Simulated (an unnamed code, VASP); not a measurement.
# NiTe2 (1T-NiTe2, 1 layer): VASP beside the unnamed code

One calculation is typed for both programs; each brings its own data sets. How far apart do they land? Of the first pair: The structure shown is the start of the unnamed-code relaxation below; VASP solves that cell, so the two are compared at the walk's first step.

Main program and level: unnamed code; plane waves, with VASP 6.6.1 beside it; PBE.

**1. Starting point**

The cell holds 3 atoms: 2 Te and 1 Ni. Cell: a = 3.780 Å, b = 3.780 Å, c = 17.504 Å, α = 90.0°, β = 90.0°, γ = 120.0°. Vacuum lies along c.

**2. The unnamed code: relaxation, PBE**

The unnamed code runs on its default PAW (the set named soft_2) files.

The two programs are compared at the cell with which this relaxation starts, whose forces are those of its first step.

File input.yaml:

```yaml
crystal:
  lattice:
    - [3.78, 0.0, 0.0]
    - [-1.89, 3.2735760263, 0.0]
    - [0.0, 0.0, 17.503961661]
  atoms:
    - { symbol: Te, position: [0.6666666667, 0.3333333333, 0.4284744303] }
    - { symbol: Ni, position: [0.0, 0.0, 0.5] }
    - { symbol: Te, position: [0.3333333333, 0.6666666667, 0.5715255697] }
kpoints:
  mp_grid: { grid: [12, 12, 1] }
hamiltonian:
  xc: pbe
scf:
  occupations: { method: fermi_dirac, width: 0.05 }
  convergence: { dr2_threshold: 1.0e-08 }
efield:
  axis: 3
  dipole_correction: true
  ramp_position: 0.97
  ramp_width: 0.04
relax:
  f_tol: 0.01
  cell: { fix: [c, alpha, beta] }
output:
  write_potential: true
  write_density: true
  volumetric_format: npy
```

Launch:

```
dft run input.yaml --threads 2 --pin off --max-ram 4096MiB --backend cpu --events-out ev --progress --plain --runs-dir out
```

Numbers of over 12 decimals in the logs are rounded to 6 here.

Log:

```text
Warning: relax.cell: scf.convergence.dr2_threshold = 1e-8 eV is looser than the 3e-10 eV advised for a relaxation that steers and ends on the stress (1e-10 eV for each atom of the cell: 3). What an SCF threshold leaves in a stress goes as its square root, and in the free energy as the threshold itself, and one threshold admits the most on a small cell: [figures from the program's tests cut] Set scf.convergence.dr2_threshold to 3e-10 eV or tighter. The threshold is an SCF's pass mark: one that does not reach it within its budget of iterations ends unconverged, or closes short of it on a stop that the run arms, and scf.convergence.dr2_threshold's page says what that costs each kind of run
Engine: dft, aarch64-unknown-linux-gnu
Pseudopotentials: kind: paw
Pseudopotential: Te, paw, valence charge 16, recommended cutoff 420 eV (normal), Te.paw
Pseudopotential: Ni, paw, valence charge 18, recommended cutoff 420 eV (normal), Ni.paw
Functional definition: PBE
  parameter kappa = 0.804
  parameter beta = 0.066725
  exchange = pbe_x(kappa = kappa, mu = beta*pi^2/3)
  correlation = pbe_c(beta = beta)
Crystal: 3 atoms, lattice volume = 216.596 Å³
Basis set: ecut = 420 eV, 4211 PW (Γ), exchange–correlation on 54×54×240 points (8 copies of the dense FFT grid, shifted against one another)
Bands: 30, of which v1, the nominal top of the filled ones, is band 25 counted from 1 (24 counted from 0)
Symmetry: 6 space group operations
k-points: 19 of 144 (time reversal used)
Non-local potential: Te, projectors of the file, l = 0: 2, l = 1: 2, l = 2: 2, l = 3: 2
Non-local potential: Ni, projectors of the file, l = 0: 3, l = 1: 2, l = 2: 3, l = 3: 1
PAW form: soft (Blöchl's): semilocal exchange-correlation on the pseudo side does not see the compensation charge
PAW one-centre angular grid: Te, 590 points (default); XC on 64 Gauss nodes
PAW one-centre angular grid: Ni, 590 points (default); XC on 64 Gauss nodes
Initial density: superposition of atomic densities (neutral atoms: chi_scale 0, normalization atom), corrected by the library's trained network
Initial wavefunctions: pseudopotential atomic-orbital guess
Functional: x = pbe(κ = 0.804, μ = 0.219515), c = pbe(β = 0.066725)
SCF iter   1: F=—  HF=-19799.977736 eV  |F-HF|=—  |Δ(HF+E_count)|=         —  Δρ=4.44e-3  dr2=3.81e-2  ethr=1.77e-3  p=0.001 e·Å  D=6.53e-4 V/Å  ΔV_dip=-0.01 eV  dr2_dipole=5.59e-6  V_vac-E_F(+/−)=4.33/4.35 eV  ⟨swp⟩=9.2  Hψ=2914  notcnv=0
efield: sawtooth ramp at fractional position 0.9700 (set: `efield.ramp_position`, or a place that a band, a saddle search or an elastic batch's reference lends), width 0.0400; the density the first Hamiltonian is built on has a dipole p = 0.001 e·Å; the dipole correction subtracts the counter field D = 6.53e-4 V/Å, which shifts the + side's vacuum level by -0.01 eV against the − side's; the planar-averaged density in the ramp window peaks in size at 7.0e-5 e/Å³
preconditioner: auto → LDOS  [insulator: Δε(μ)=0.166 eV  Ē_g=7.898 eV  σ=0.050 eV  W_gap=0.61  n_scr=40 (ndim 8)  ℏωp=11.8 eV  f_vac=0.648  D(μ)=0.76/eV (n_scr^D=4)  ε∞_Penn≈3.2  β→1.0]
SCF iter   2: F=—  HF=-19799.984616 eV  |F-HF|=—  |Δ(HF+E_count)|=   6.88e-3  Δρ=8.50e-3  dr2=1.32e-1  ethr=7.62e-5  p=-0.000 e·Å  D=-3.81e-4 V/Å  ΔV_dip=0.01 eV  dr2_dipole=7.03e-6  V_vac-E_F(+/−)=4.39/4.39 eV  ⟨swp⟩=4.1  Hψ=1489  notcnv=0  defer=1
SCF iter   3: F=—  HF=-19799.975810 eV  |F-HF|=—  |Δ(HF+E_count)|=   8.81e-3  Δρ=2.46e-3  dr2=8.44e-3  ethr=7.62e-5  p=-0.000 e·Å  D=-8.91e-5 V/Å  ΔV_dip=0.00 eV  dr2_dipole=1.59e-7  V_vac-E_F(+/−)=4.32/4.32 eV  ⟨swp⟩=2.4  Hψ=816  notcnv=0  defer=1
SCF iter   4: F=—  HF=-19799.974972 eV  |F-HF|=—  |Δ(HF+E_count)|=   8.38e-4  Δρ=2.59e-4  dr2=2.29e-4  ethr=1.69e-5  p=-0.000 e·Å  D=-2.95e-6 V/Å  ΔV_dip=0.00 eV  dr2_dipole=3.41e-8  V_vac-E_F(+/−)=4.32/4.32 eV  ⟨swp⟩=2.1  Hψ=793  notcnv=0  defer=1
SCF iter   5: F=—  HF=-19799.974947 eV  |F-HF|=—  |Δ(HF+E_count)|=   2.54e-5  Δρ=1.21e-4  dr2=2.43e-5  ethr=4.58e-7  p=-0.000 e·Å  D=-1.13e-5 V/Å  ΔV_dip=0.00 eV  dr2_dipole=8.00e-11  V_vac-E_F(+/−)=4.32/4.32 eV  ⟨swp⟩=2.1  Hψ=958  notcnv=0  defer=1
SCF iter   6: F=—  HF=-19799.974945 eV  |F-HF|=—  |Δ(HF+E_count)|=   1.33e-6  Δρ=1.05e-5  dr2=5.30e-7  ethr=4.85e-8  p=-0.000 e·Å  D=-1.11e-5 V/Å  ΔV_dip=0.00 eV  dr2_dipole=1.87e-11  V_vac-E_F(+/−)=4.32/4.32 eV  ⟨swp⟩=2.1  Hψ=736  notcnv=0  defer=1
SCF iter   7: F=—  HF=-19799.974969 eV  |F-HF|=—  |Δ(HF+E_count)|=   2.37e-5  Δρ=3.52e-6  dr2=6.27e-8  ethr=1.06e-9  p=-0.000 e·Å  D=-8.80e-6 V/Å  ΔV_dip=0.00 eV  dr2_dipole=6.03e-11  V_vac-E_F(+/−)=4.33/4.33 eV  ⟨swp⟩=3.4  Hψ=1145  notcnv=0  defer=1
[...]
SCF iter   3: F=—  HF=-19800.091972 eV  |F-HF|=—  |Δ(HF+E_count)|=   1.80e-5  Δρ=5.55e-5  dr2=1.53e-5  ethr=1.55e-7  p=-0.000 e·Å  D=-3.13e-6 V/Å  ΔV_dip=0.00 eV  dr2_dipole=4.06e-10  V_vac-E_F(+/−)=4.46/4.46 eV  ⟨swp⟩=2.0  Hψ=973  notcnv=0
SCF iter   4: F=—  HF=-19800.091972 eV  |F-HF|=—  |Δ(HF+E_count)|=   2.04e-7  Δρ=3.71e-5  dr2=2.53e-6  ethr=3.06e-8  p=-0.000 e·Å  D=-2.33e-6 V/Å  ΔV_dip=0.00 eV  dr2_dipole=1.78e-10  V_vac-E_F(+/−)=4.45/4.45 eV  ⟨swp⟩=2.0  Hψ=885  notcnv=0
[...]
eigensolver tolerance schedule: the retry pair's looser diagonalisation over-reported the residual by 1115.16 of it (diagonalisation noise at 1.54 of the residual, at the tolerance the schedule requests for it); recorded, not acted on — ethr = c·dr2/N_el stays at c = 1.0e-1
preconditioner: auto → LDOS  [insulator: Δε(μ)=0.147 eV  Ē_g=7.629 eV  σ=0.050 eV  W_gap=0.63  n_scr=40 (ndim 8)  ℏωp=11.8 eV  f_vac=0.636  D(μ)=1.23/eV (n_scr^D=4)  ε∞_Penn≈3.4  β→1.0]
SCF iter   2: F=—  HF=-19800.092046 eV  |F-HF|=—  |Δ(HF+E_count)|=   2.37e-3  Δρ=1.11e-5  dr2=5.69e-7  ethr=1.51e-9  p=-0.000 e·Å  D=-2.53e-6 V/Å  ΔV_dip=0.00 eV  dr2_dipole=2.80e-12  V_vac-E_F(+/−)=4.46/4.46 eV  ⟨swp⟩=3.8  Hψ=1394  notcnv=0
SCF iter   3: F=—  HF=-19800.092018 eV  |F-HF|=—  |Δ(HF+E_count)|=   2.81e-5  Δρ=1.13e-5  dr2=1.71e-7  ethr=1.14e-9  p=-0.000 e·Å  D=-2.88e-6 V/Å  ΔV_dip=0.00 eV  dr2_dipole=1.42e-13  V_vac-E_F(+/−)=4.45/4.45 eV  ⟨swp⟩=2.8  Hψ=981  notcnv=0
SCF iter   4: F=—  HF=-19800.092035 eV  |F-HF|=—  |Δ(HF+E_count)|=   1.78e-5  Δρ=5.68e-6  dr2=4.09e-8  ethr=3.43e-10  p=-0.000 e·Å  D=-2.93e-6 V/Å  ΔV_dip=0.00 eV  dr2_dipole=9.62e-14  V_vac-E_F(+/−)=4.45/4.45 eV  ⟨swp⟩=2.8  Hψ=1002  notcnv=0
SCF iter   5: F=—  HF=-19800.092044 eV  |F-HF|=—  |Δ(HF+E_count)|=   9.18e-6  Δρ=2.35e-6  dr2=1.08e-8  ethr=8.17e-11  p=-0.000 e·Å  D=-2.90e-6 V/Å  ΔV_dip=0.00 eV  dr2_dipole=8.91e-14  V_vac-E_F(+/−)=4.45/4.45 eV  ⟨swp⟩=2.3  Hψ=693  notcnv=0
iter 6 met the thresholds in force, and the SCF goes on: an eigenvalue changes by 3.83 meV, over its tolerance of 3.16 meV (output.eigenvalues, Limitations)
SCF iter   6: F=-19800.092045 eV  HF=-19800.092045 eV  |F-HF|=9.29e-8  |Δ(HF+E_count)|=   9.17e-7  Δρ=4.99e-7  dr2=3.10e-10  ethr=2.00e-11  p=-0.000 e·Å  D=-2.92e-6 V/Å  ΔV_dip=0.00 eV  dr2_dipole=3.01e-15  V_vac-E_F(+/−)=4.45/4.45 eV  ⟨swp⟩=12.8  Hψ=3857  notcnv=0
SCF iter   7: F=-19800.092045 eV  HF=-19800.092045 eV  |F-HF|=4.69e-9  |Δ(HF+E_count)|=   8.85e-8  Δρ=6.22e-8  dr2=1.49e-11  ethr=1.00e-12  p=-0.000 e·Å  D=-2.91e-6 V/Å  ΔV_dip=0.00 eV  dr2_dipole=2.08e-16  V_vac-E_F(+/−)=4.45/4.45 eV  ⟨swp⟩=6.7  Hψ=3205  notcnv=0
SCF 6 converged in 7 iterations: F = -19800.092045 eV  dr2 = 1.49e-11
relax step   6: F+E_penalty+E_count = -19800.09204549 eV  Δ(F+E_penalty+E_count) = -5.679e-5 eV  max|allowed force component| = 2.734e-3 eV/Å  Δτ_max = 0.0000 Å  P = -0.000 GPa  Ω = 217.495 Å³  fix = [c, alpha, beta]  reactions: c -0.005 GPa  stress off target by 2.18e-3 GPa on what of the cell is left free  SCF on the basis re-selected at this cell (its energy is not comparable with the rows above)  (7 SCF iters)
basis re-selected at this cell: Δ(F+E_penalty+E_count) = -5.679e-5 eV, ΔP = -0.001 GPa vs the last step (what re-selecting the basis moved, of the pressure what is left beyond the Pulay correction that the steps carried, after the strain that the cell walked since its last selection, with what the two solves' SCF thresholds leave and, on support functions, any second-order correction that the steps lacked; it is no m [...]
SCF converged after 7 iterations
an eigenvalue changed by more than its tolerance at an iteration that met the thresholds in force, so the SCF went on 1 time: the last check found none over its tolerance
Free energy (F): -19800.092045 eV
Harris-Foulkes:  -19800.092045 eV  (|F-HF|=4.69e-9)
Internal energy: -19800.080902 eV  (E = F + TS)
E sigma→0 (E₀):  -19800.086474 eV
Entropy (-TS):   -0.011144 eV (-3.715 meV/atom)
Fermi energy:    0.831090 eV
Dipole field:    D = -0.000003 V/Å  (p = -0.000003 e·Å, saw-weighted, corrected)
Work function:   Φ+ = 4.4540 eV   Φ− = 4.4539 eV
Levels:          The Fermi level and band energies are counted from a zero that moves with the ramp; work functions are not
--- Per-component energies (eV) ---
  E_band       = -1392.185820
  E_kinetic    = 644.327634
  E_local      = -37633.839526  (includes V_loc(G=0)·N_el)
  E_nonlocal   = 15.863485
  E_hartree    = 18593.346361
  E_xc         = -332.981428
  E_vxc        = -317.075739  (∫ρ·V_xc dr)
  E_paw        = -10956.063628  (= ΣΔE_a)
  E_vpaw       = -1288.155028  (= ΣTr[D̂ρ^β])
  E_aug_tail   = 0.000107  (compensation charges beyond the density's cutoff)
  E_efield     = 0.000000  (sawtooth field / dipole correction)
  E_vefield    = 0.000025  (∫n·V_field dr)
  E_ewald      = 9869.266093
  E_smearing   = -0.011144  (= −TS)
  E_closure    = -0.000000  (closes the sum)
  Σ components = -19800.092045   (vs F -19800.092045, Δ=0.00e0)
--- Forces (eV/Å), atoms counted from 1 ---
  atom   1  Te    -0.00000000    -0.00000000     0.00273409
  atom   2  Ni    -0.00000000    -0.00000000    -0.00000050
  atom   3  Te     0.00000000     0.00000000    -0.00273361
  max |Σ_I F_I| component: 1.90e-8 eV/Å
--- Stress (GPa, compression-positive) ---
        0.002183      -0.000000      -0.000000
       -0.000000       0.002183      -0.000000
       -0.000000      -0.000000      -0.005458
  P = ⅓ Tr σ = -0.0004 GPa (-0.004 kbar)
--- Band table (eV; the first three rows and the last of 19) ---
  k-point 0: bands = [... 21 lower, -0.9564, 0.0329, 1.2039, 1.2039, 2.3706, 2.3706, 4.5251, 4.9317, ... 1 higher]
  k-point 1: bands = [... 21 lower, -1.0060, 0.1414, 0.6855, 1.0064, 1.9475, 2.3638, 4.6496, 5.0637, ... 1 higher]
  k-point 2: bands = [... 21 lower, -1.1719, -0.1959, 0.4123, 0.5430, 1.1550, 2.3178, 4.9381, 5.2672, ... 1 higher]
  k-point 18: bands = [... 21 lower, -2.0602, -1.4396, -0.9010, -0.9010, 1.1135, 1.1135, 5.2319, 7.1582, ... 1 higher]
--- Relaxed structure (5 steps of the walk, 5 accepted, 1 SCFs on fresh bases) ---
  F+E_penalty+E_count = -19800.09204549 eV   max|allowed force component| = 2.734e-3 eV/Å   (the final SCF, on the basis selected at the relaxed cell)
  cell:  # Å, volume = 217.4952 Å³
    - [3.787838, 0.0, 0]
    - [-1.893919, 3.280364, 0]
    - [0, 0, 17.503961661]
  atoms:
    - { symbol: Te, position: [0.666667, 0.333333, 0.422236] }
    - { symbol: Ni, position: [0, 0, 0.500000] }
    - { symbol: Te, position: [0.333333, 0.666667, 0.577764] }
```

Run time: 28 s. Hardware: 2 threads of Arm Neoverse V2, shared host; peak memory 0.48 GiB.

**3. VASP: single point, PBE, start cell, pair 1**

The same cell, functional, mesh and smearing now go to VASP, with its own data sets.

Lines of VASP's logs that name or quote its potential files are left out.

File INCAR:

```
SYSTEM = NiTe2
PREC = Accurate
ENCUT = 520
EDIFF = 1E-06
NELM = 120
ISMEAR = -1
SIGMA = 0.05
LREAL = .FALSE.
ALGO = Normal
GGA = PE
NBANDS = 17
LASPH = .TRUE.
LORBIT = 11
LWAVE = .FALSE.
LCHARG = .FALSE.
ISIF = 2
LDIPOL = .TRUE.
IDIPOL = 3
DIPOL = 0.5 0.5 0.5
LVHAR = .TRUE.
GGA_COMPAT = .FALSE.
NELMDL = -8
```

File POSCAR:

```
NiTe2
1.0
    3.7800000000      0.0000000000      0.0000000000
   -1.8900000000      3.2735760000      0.0000000000
    0.0000000000      0.0000000000     17.5039620000
Te Ni
2 1
Direct
    0.6666666667      0.3333333333      0.4284744220
    0.3333333333      0.6666666667      0.5715255780
    0.0000000000      0.0000000000      0.5000000000
```

File KPOINTS:

```
Automatic mesh
0
Gamma
12 12 1
0 0 0
```

Potentials, in the order of the species: Te and Ni (PBE family, release 64).

Launch:

```
mpirun -np 1 vasp_std
```

Log:

```text
[banner, memory and clock lines left out]
running    1 mpi-ranks, on    1 nodes
 distrk:  each k-point on    1 cores,    1 groups
 distr:  one band on    1 cores,    1 groups

 POSCAR found type information on POSCAR TeNi
 POSCAR found :  2 types and       3 ions
 LDA part: xc-table for (Slater+PW92), standard interpolation
 POSCAR, INCAR and KPOINTS ok, starting setup
 FFT: planning ... GRIDC
 FFT: planning ... GRID_SOFT
 FFT: planning ... GRID
 WAVECAR not read
 entering main loop
       N       E                     dE             d eps       ncg     rms          rms(c)
DAV:   1     0.132919140035E+03    0.13292E+03   -0.78542E+03   646   0.994E+02
DAV:   2    -0.143328806894E+01   -0.13435E+03   -0.13019E+03   783   0.214E+02
DAV:   3    -0.129171554452E+02   -0.11484E+02   -0.11302E+02   803   0.680E+01
DAV:   4    -0.132691247332E+02   -0.35197E+00   -0.35175E+00   952   0.121E+01
DAV:   5    -0.132742988326E+02   -0.51741E-02   -0.51740E-02   992   0.133E+00
DAV:   6    -0.132744247793E+02   -0.12595E-03   -0.12595E-03  1034   0.140E-01
DAV:   7    -0.132744290386E+02   -0.42593E-05   -0.42592E-05  1008   0.226E-02
DAV:   8    -0.132744291900E+02   -0.15136E-06   -0.15137E-06   802   0.319E-03    0.146E+01
DAV:   9    -0.176343243037E+02   -0.43599E+01   -0.48471E+01   676   0.126E+02    0.234E+01
DAV:  10    -0.126148830422E+02    0.50194E+01   -0.80409E+00   817   0.649E+01    0.781E+00
DAV:  11    -0.125401698679E+02    0.74713E-01   -0.69089E+00   908   0.515E+01    0.774E+00
DAV:  12    -0.121025064814E+02    0.43766E+00   -0.19529E+00   715   0.235E+01    0.173E+00
DAV:  13    -0.121081414565E+02   -0.56350E-02   -0.14745E-01   924   0.452E+00    0.164E+00
DAV:  14    -0.121017484893E+02    0.63930E-02   -0.24691E-02   857   0.274E+00    0.690E-01
[...]
DAV:  19    -0.121012467500E+02   -0.13789E-04   -0.19348E-05   781   0.484E-02    0.307E-02
DAV:  20    -0.121012794007E+02   -0.32651E-04   -0.10998E-05   747   0.274E-02    0.646E-03
DAV:  21    -0.121012856473E+02   -0.62467E-05   -0.29307E-06   729   0.973E-03    0.463E-03
DAV:  22    -0.121012978821E+02   -0.12235E-04   -0.74634E-07   624   0.832E-03    0.627E-03
DAV:  23    -0.121013099451E+02   -0.12063E-04   -0.70511E-07   630   0.487E-03    0.233E-03
DAV:  24    -0.121013170656E+02   -0.71205E-05   -0.22054E-07   588   0.352E-03    0.169E-03
DAV:  25    -0.121013209052E+02   -0.38396E-05   -0.97868E-08   590   0.250E-03    0.158E-03
DAV:  26    -0.121013213891E+02   -0.48392E-06   -0.50832E-08   645   0.391E-03
   1 F= -.12101321E+02 E0= -.12096748E+02  d E =-.914662E-02
```

(Continued in part 2 of 2.)

[Lines on the potential files, build, host, timing and source positions are cut from VASP's logs without a mark.]

[Logs are printed without paths, hosts, clocks, repeated set-up lines and the standing remarks that a program may print on its own settings, such as how far it seeks lower states.]

[Hosts, paths, dates, database ids (printed as entryN), source tags and the programs' standing remarks are cut or masked in the printed files.]

[VASP runs that did not converge can be left out without a line of their own.]
